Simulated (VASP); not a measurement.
OSZICAR of a VASP run on Zn36O35:

File OSZICAR:
```
       N       E                     dE             d eps       ncg     rms          rms(c)
DAV:   1    -0.307149134630E+03   -0.30715E+03   -0.44281E-05  2160   0.138E-01    0.110E-02
RMM:   2    -0.307149133041E+03    0.15885E-05   -0.37155E-05  1764   0.172E-02    0.743E-03
RMM:   3    -0.307149131080E+03    0.19611E-05   -0.54189E-06  1654   0.641E-03    0.264E-03
RMM:   4    -0.307149129925E+03    0.11553E-05   -0.26865E-06  1272   0.241E-03    0.175E-03
RMM:   5    -0.307149129886E+03    0.38563E-07   -0.75485E-07  1044   0.198E-03
   1 F= -.30714913E+03 E0= -.30714911E+03  d E =-.496556E-04  mag=     3.0000
```

Problem. Which electronic solver shows in the log?

Solution. It is blocked Davidson (ALGO = Normal, or the opening steps of other solvers) and then RMM-DIIS (ALGO = Fast or VeryFast). The INCAR had ALGO = Fast.

Problem. How was spin treated?

Solution. Collinear spin (ISPIN = 2): the summary line carries one mag value, 3.00 μB in the cell.

Problem. Can the final energy be trusted as converged?

Solution. The calculation finished and met its thresholds. It stopped with EDIFF = 1E-6, NELM = 100 (PBE GGA, plane waves, VASP's PBE PAW potentials (set 64)).  The cell is charged, with a uniform compensating background.  The supercell is sampled at Γ alone, which is coarse: total energies, pressure and levels can be off, energies of defects by several tenths of an eV.

The cell is a supercell with a defect, built from ZnO (wurtzite): vac_O, charge -1. The total moment is imposed (NUPDOWN), so this need not be the lowest spin state.
